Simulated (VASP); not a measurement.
A convergence study with VASP on AuZn (CsCl type): one setting is varied, all else stays as given below, so the limit is that of these other settings.

```xyz
2
Lattice="3.1500 0.0000 0.0000 0.0000 3.1500 0.0000 0.0000 0.0000 3.1500" Properties=species:S:1:pos:R:3 pbc="T T T"
Zn     1.5750     1.5750     1.5750
Au     0.0000     0.0000     0.0000
```

The numbers are results of PBE GGA, VASP's PBE PAW potentials (set 64) (plane waves; VASP), not measurements. The tightest run used: 550 eV cut-off, 17×17×17 Monkhorst-Pack mesh, first-order Methfessel-Paxton smearing of 0.10 eV, potentials Zn Au.

```tsv
setting	E (eV/atom)	pressure (GPa)	irreducible k-points
1×1×1 mesh	-2.2917	10.78	1
2×2×2 mesh	-1.4704	19.74	1
3×3×3 mesh	-2.2408	2.39	4
4×4×4 mesh	-2.2870	5.69	4
5×5×5 mesh	-2.3754	5.16	10
6×6×6 mesh	-2.3884	4.44	10
```

Question: These are the cheaper rows. Estimate the results at 17×17×17 mesh, and how far the last row shown lies from them.

Answer: 
| quantity | tightest run | last row shown is off by |
|---|---|---|
| E (eV/atom) | -2.3662 | -0.0222 |
| pressure (GPa) | 4.51 | -0.06 |

The compound is AuZn in the CsCl type structure. The cell was not relaxed at this level. The electron count is odd and the run is not spin-polarised, which forces a metal.
